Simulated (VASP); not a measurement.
A convergence study with VASP on Nb3Sn (space group no. 223 when undisturbed): a few settings are varied, all else stays as given below, so the limit is that of these other settings. One atom is moved off its site, so that forces are finite.

```
Nb3Sn
1.0
    5.30587     0.00000     0.00000
    0.00000     5.30587     0.00000
    0.00000     0.00000     5.30587
Nb Sn
6 2
Cartesian
  1.37647   0.00000   2.65293
  2.65293   1.32647   0.00000
  2.65293   3.97940   0.00000
  3.97940   0.00000   2.65293
  0.00000   2.65293   3.97940
  0.00000   2.65293   1.32647
  2.65293   2.65293   2.65293
  0.00000   0.00000   0.00000
```

Computed with PBE GGA, VASP's PBE PAW potentials (set 64) (plane waves; VASP 6.6.1). The last row used: 300 eV cut-off, 10×10×10 Γ-centred mesh, tetrahedra with Blöchl corrections, potentials Nb_sv Sn_d.

| setting | E (eV/atom) | pressure (GPa) | largest force (eV/Å) | irreducible k-points |
|---|---|---|---|---|
| 3×3×3 mesh | -8.8029 | 0.00 | 0.257 | 8 |
| 4×4×4 mesh | -8.7919 | -0.01 | 0.350 | 27 |
| 5×5×5 mesh | -8.7835 | 0.24 | 0.175 | 27 |
| 6×6×6 mesh | -8.7888 | 0.16 | 0.196 | 64 |
| 8×8×8 mesh | -8.7871 | 0.22 | 0.185 | 125 |
| 10×10×10 mesh | -8.7862 | 0.23 | 0.151 | 216 |

The largest force is not converged even on the last mesh. In a metal such as this, forces with Blöchl corrections are also not exact derivatives of the energy.

Left out are rungs that failed or repeat a setting and relaxations that didn't move; long series are thinned to 24 rows.

The structure is a typed Nb3Sn crystal (space group no. 223). The cell was not relaxed at this level, it is distorted from the ideal structure.
